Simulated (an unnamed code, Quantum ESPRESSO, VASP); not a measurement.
## One structure in several programs: NiS₂ (P2_1, 6 atoms in the cell)

Self-consistent single point, at a second geometry (lattice scaled by 0.98). First geometry:

```yaml
crystal:
  lattice:
    - [4.07766, 0.00000, 0.00000]
    - [0.00000, 5.20147, 0.00000]
    - [-2.01029, 0.00000, 4.88022]
  atoms:
    - { symbol: Ni, position: [0.75106, 0.83360, 0.74947] }
    - { symbol: Ni, position: [0.24894, 0.33360, 0.25053] }
    - { symbol: S, position: [0.26741, 0.95001, 0.41712] }
    - { symbol: S, position: [0.73259, 0.45001, 0.58288] }
    - { symbol: S, position: [0.76670, 0.21643, 0.91754] }
    - { symbol: S, position: [0.23330, 0.71643, 0.08246] }
```

Shared settings, as the unnamed code writes them: kpoints.mp_grid.grid = 6 5 5; scf.occupations.method = fermi_dirac; scf.occupations.width = 0.02 eV. Potentials and cutoffs stand in the table.

```csv
code,model,ΔF from the first geometry (meV/atom),pressure (GPa),largest force (eV/Å),gap on the mesh (eV),cutoff
Quantum ESPRESSO,"PBEsol, PSlibrary ultrasoft (PBE) pseudopotentials",17.4,6.23,0.796,0.245,50 Ry
VASP,"PBEsol, VASP's PBE PAW potentials (set 64)",12.8,5.06,0.636,0.178,300 eV
unnamed code,"PBEsol, default PAW files made with PBE",12.4,5.65,0.699,0.180,default
```

For VASP (by 0.5 GPa) the energy change implies a higher mean pressure, against the two pressures, than for the other programs: a sign of finite-basis (Pulay) stress.

Size of the force on each atom (eV/Å): Sizes of forces hide their directions.

| code | Ni1 | Ni2 | S3 | S4 | S5 | S6 |
|---|---|---|---|---|---|---|
| Quantum ESPRESSO | 0.015 | 0.015 | 0.796 | 0.796 | 0.777 | 0.777 |
| VASP | 0.015 | 0.015 | 0.636 | 0.636 | 0.619 | 0.619 |
| unnamed code | 0.015 | 0.015 | 0.699 | 0.699 | 0.681 | 0.681 |

Gaps are read on the mesh.

Spin polarisation is off in all three programs' runs, so a magnetic state, if there is one, cannot be reached.

The spread over the programs that give each value: ΔF from the first geometry within 5.0 meV/atom; pressure within 1.17 GPa; largest force within 0.160 eV/Å; gap on the mesh within 0.067 eV.

The unnamed code's pressure is given at a fixed set of plane waves, as the other plane-wave codes print theirs; with its correction for the finite basis it is 5.68 GPa.

VASP's run is marked for a possible Pulay error in its stress at this cutoff; no cutoff test was made.

The starting cell comes from a database of computed structures (which also holds hypothetical and non-ambient phases and stackings), without a prior relaxation at this level. For this run, on top of that: lattice scaled by 0.98.

Left out of this page: GPAW, CP2K and SIESTA (not drawn, or without a comparable value).

Keys are those of the unnamed code.
